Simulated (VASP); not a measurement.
# SOF₂, excited state by fixed occupations: which settings are enough?

SOF₂, molecule in box, 4 atoms in the cell. PBE, excited states by fixed occupations; PAW potentials O, S, F (PBE set). VASP 6.6.1.

Wanted: vertical excitation within 0.03 eV; triplet within 0.03 eV.

Electron moved: highest filled to lowest empty level.

POSCAR of the starting run:
```
SOF2
1.0
   10.0570000000      0.0000000000      0.0000000000
    0.0000000000      9.5490000000      0.0000000000
    0.0000000000      0.0000000000     10.8810000000
O S F
1 1 2
Direct
    0.6022591700      0.4881451100      0.3951879000
    0.4945012400      0.4365365300      0.4661471100
    0.3977408300      0.5653904200      0.4887647200
    0.5436818900      0.4346095800      0.6048121000
```

The series start from Algorithm at fixed occupations: Damped, LDIAG false; Cutoff (eV): 430; SCF threshold (eV): 1e-5; Vacuum (Å): 8. Each series keeps the choices made before it, and each single choice may use up half of a tolerance. Times cover all steps of a run.

## Algorithm at fixed occupations

| Algorithm at fixed occupations | Vertical excitation (eV) | Triplet (eV) | Time (s) |
|---|---|---|---|
| Damped, LDIAG false | 5.722 | 5.370 | 84 |
| All, LDIAG false | 5.722 | 5.370 | 85 |
| VeryFast, LDIAG false | 5.722 | 5.370 | 91 |
| Normal | 5.722 | 5.370 | 80 |

Chosen: Damped, LDIAG false; no other choice that stays within half of the tolerance saves 30 % of the time.

## Cutoff (eV)

| Cutoff (eV) | Vertical excitation (eV) | Triplet (eV) | Time (s) |
|---|---|---|---|
| 300 | 5.787 | 5.435 | 30 |
| 360 | 5.742 | 5.390 | 39 |
| 430 | 5.722 | 5.370 | 84 |
| 520 | 5.715 | 5.364 | 70 |
| 650 (reference) | 5.716 | 5.364 | 108 |

Chosen: 430, the loosest value from which every tighter one stays within half of the tolerance.

## SCF threshold (eV)

| SCF threshold (eV) | Vertical excitation (eV) | Triplet (eV) | Time (s) |
|---|---|---|---|
| 0.0001 | 5.722 | 5.370 | 54 |
| 1e-5 | 5.722 | 5.370 | 84 |
| 1e-6 (reference) | 5.722 | 5.370 | 81 |

Chosen: 0.0001.

## Vacuum (Å)

| Vacuum (Å) | Vertical excitation (eV) | Triplet (eV) | Time (s) |
|---|---|---|---|
| 6 | 5.729 | 5.377 | 24 |
| 8 | 5.722 | 5.370 | 54 |
| 10 | 5.719 | 5.368 | 98 |
| 12 (reference) | 5.719 | 5.368 | 170 |

Chosen: 6.

## All choices together

| Input | Vertical excitation (eV) | Triplet (eV) | Time (s) |
|---|---|---|---|
| fixed occupations from random orbitals, ALGO = Normal, at the starting cutoff and vacuum (naive) | 5.722 | 5.370 | 93 |
| chosen settings | 5.729 | 5.377 | 24 |
| reference settings throughout | 5.713 | 5.362 | 445 |

The tolerance is met.

## The input

INCAR.step1:
```
  PREC = Accurate
  ENCUT = 430
  EDIFF = 1E-4
  NELM = 200
  ALGO = Normal
  ISMEAR = 0
  SIGMA = 0.01
  LREAL = False
  LASPH = True
  LMAXMIX = 4
  LORBIT = 11
  LWAVE = True
  LCHARG = False
  GGA = PE
  ISYM = 0
  ISPIN = 2
  MAGMOM = 4*0
  NBANDS = 21
  NUPDOWN = 0
```

INCAR.step2:
```
  PREC = Accurate
  ENCUT = 430
  EDIFF = 1E-4
  NELM = 300
  ALGO = Damped
  ISMEAR = -2
  SIGMA = 0.01
  LREAL = False
  LASPH = True
  LMAXMIX = 4
  LORBIT = 11
  LWAVE = False
  LCHARG = False
  GGA = PE
  ISYM = 0
  ISPIN = 2
  MAGMOM = 4*0
  NBANDS = 24
  ISTART = 1
  TIME = 0.4
  LDIAG = False
  FERWE = 13*1 11*0
  FERDO = 12*1 1*0 1*1 10*0
```

INCAR.step3, as INCAR.step2 but for:
```
- FERWE = 13*1 11*0
- FERDO = 12*1 1*0 1*1 10*0
+ FERWE = 14*1 10*0
+ FERDO = 12*1 12*0
```

KPOINTS:
```
k-points
0
Gamma
  1 1 1
```

POSCAR:
```
SOF2
1.0
    8.0570000000      0.0000000000      0.0000000000
    0.0000000000      7.5490000000      0.0000000000
    0.0000000000      0.0000000000      8.8810000000
O S F
1 1 2
Direct
    0.6276437300      0.4850042400      0.3715839600
    0.4931362400      0.4197223400      0.4585233500
    0.3723562700      0.5827151400      0.4862345000
    0.5545253800      0.4172848600      0.6284160400
```

Commands (each step's output is kept before the next begins):
```
cat potpaw_PBE.64/O/POTCAR potpaw_PBE.64/S/POTCAR potpaw_PBE.64/F/POTCAR > POTCAR
cp INCAR.step1 INCAR
mpirun -np 4 vasp_gam > vasp.out
cp WAVECAR WAVECAR.0
cp INCAR.step2 INCAR
mpirun -np 4 vasp_gam > vasp.out
cp WAVECAR.0 WAVECAR
cp INCAR.step3 INCAR
mpirun -np 4 vasp_gam > vasp.out
```

The naive input happens to agree within the tolerance here, in 93 s.

Limits: The excited determinant mixes singlet and triplet.

The chosen input took VASP 6.6.1 24 s on 4 cores (Intel Xeon 6975P-C (Granite Rapids)), a shared host.
